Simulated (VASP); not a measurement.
```
Tl
1.0
    1.71119    -2.95233     0.00000
    1.71119     2.95233     0.00000
    0.00000     0.00000     5.44189
Tl
2
Direct
  0.33333   0.66667   0.25000
  0.69533   0.36200   0.75000
```

The numbers are results of PBE GGA, VASP's PBE PAW potentials (set 64) (plane waves; VASP), not measurements. Settings: 400 eV cut-off, 11×11×6 Γ-centred mesh, first-order Methfessel-Paxton smearing of 0.10 eV, potentials Tl_d.

Problem. Give the stress tensor in GPa (positive for a compressed cell).

Solution. 
```
 4.65  -0.42   0.00
-0.42   4.68   0.00
 0.00   0.00   5.45
```
The pressure is its mean diagonal, 4.93 GPa.

The compound is Tl in the hcp structure. The cell was not relaxed at this level, atoms are displaced from their ideal sites.
